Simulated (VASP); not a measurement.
A cell of C (diamond) near equilibrium:

```xyz
2
Lattice="0.0000 1.7783 1.7783 1.7783 0.0000 1.7783 1.7783 1.7783 0.0000" Properties=species:S:1:pos:R:3 pbc="T T T"
C      0.0000     0.0000     0.0000
C      0.8892     0.8892     0.8892
```

Calculation: PBEsol GGA, VASP's PBE PAW potentials (set 64) (plane waves; VASP).

| run | ΔE (meV/atom) | σxx | σyy | σzz | largest shear component, with its sign (GPa) | largest force (eV/Å) | gap (eV) |
|---|---|---|---|---|---|---|---|
| as it is | 0.0 | -0.65 | -0.65 | -0.65 | 0.00 | 0.000 | 4.06 |
| after one change | 1.0 | -0.57 | -0.63 | -0.57 | -5.79 | 0.040 | 4.05 |
Stress is in GPa, positive when the cell is compressed; gaps are those on the k-mesh, and 0.00 means metallic.

### Question
Which change was made?
A. shear strain γ_xz = +1.0 %
B. biaxial strain of -0.5 % in the xz plane
C. isotropic strain of -3.0 %
D. isotropic strain of -0.5 %

### Answer
A, shear strain γ_xz = +1.0 %

The compound is C in the diamond structure.
